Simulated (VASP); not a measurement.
OSZICAR of a VASP run on SnSe (space group Cmcm):

File OSZICAR:
```
       N       E                     dE             d eps       ncg     rms          rms(c)
DAV:   1     0.319020635675E+03    0.31902E+03   -0.17541E+04  1336   0.186E+03
DAV:   2     0.203576008498E+02   -0.29866E+03   -0.29518E+03  1360   0.457E+02
DAV:   3    -0.170655048306E+02   -0.37423E+02   -0.36631E+02  1656   0.152E+02
DAV:   4    -0.182503903075E+02   -0.11849E+01   -0.11844E+01  1416   0.312E+01
DAV:   5    -0.182848908181E+02   -0.34501E-01   -0.34498E-01  1832   0.528E+00    0.453E+00
DAV:   6    -0.179507602216E+02    0.33413E+00   -0.97204E-01  1680   0.624E+00    0.284E+00
DAV:   7    -0.179378378975E+02    0.12922E-01   -0.23041E-01  1776   0.249E+00    0.114E+00
DAV:   8    -0.179356270948E+02    0.22108E-02   -0.25655E-02  1520   0.121E+00    0.209E-01
DAV:   9    -0.179353414558E+02    0.28564E-03   -0.36049E-03  1688   0.441E-01    0.681E-02
DAV:  10    -0.179353621026E+02   -0.20647E-04   -0.28576E-04  1496   0.111E-01    0.349E-02
DAV:  11    -0.179353660955E+02   -0.39929E-05   -0.65872E-05  1840   0.592E-02    0.620E-03
DAV:  12    -0.179353648774E+02    0.12181E-05   -0.65204E-06  1280   0.158E-02    0.236E-03
DAV:  13    -0.179353648467E+02    0.30740E-07   -0.77054E-07   960   0.757E-03
   1 F= -.17935365E+02 E0= -.17935365E+02  d E =-.179354E+02
       N       E                     dE             d eps       ncg     rms          rms(c)
DAV:   1    -0.179456286908E+02   -0.10264E-01   -0.29487E-01  1576   0.502E+00    0.490E-01
DAV:   2    -0.179395037241E+02    0.61250E-02   -0.14706E-02  1656   0.144E+00    0.272E-01
DAV:   3    -0.179364845906E+02    0.30191E-02   -0.71913E-03  1760   0.115E+00    0.560E-02
DAV:   4    -0.179365054619E+02   -0.20871E-04   -0.11547E-03  1544   0.328E-01    0.239E-02
DAV:   5    -0.179364941035E+02    0.11358E-04   -0.56974E-05  1704   0.825E-02    0.628E-03
DAV:   6    -0.179364945754E+02   -0.47190E-06   -0.68574E-06  1472   0.228E-02
   2 F= -.17936495E+02 E0= -.17936495E+02  d E =-.112973E-02
```

Which electronic solver shows in the log?

It is blocked Davidson (ALGO = Normal, or the opening steps of other solvers). The INCAR had ALGO = Normal.

Can the final energy be trusted as converged?

The calculation finished and met its thresholds. It stopped with EDIFF = 1E-6, NELM = 100, NSW = 60 and EDIFFG = -0.02 after 2 ionic steps (PBEsol GGA, plane waves, VASP's PBE PAW potentials (set 64)).

The structure comes from a computed database's SnSe entry (Cmcm); how it stands against other phases isn't given here. This run relaxes it. Symmetry was kept, so distortions that lower it aren't found. The start is the result of an earlier pass.
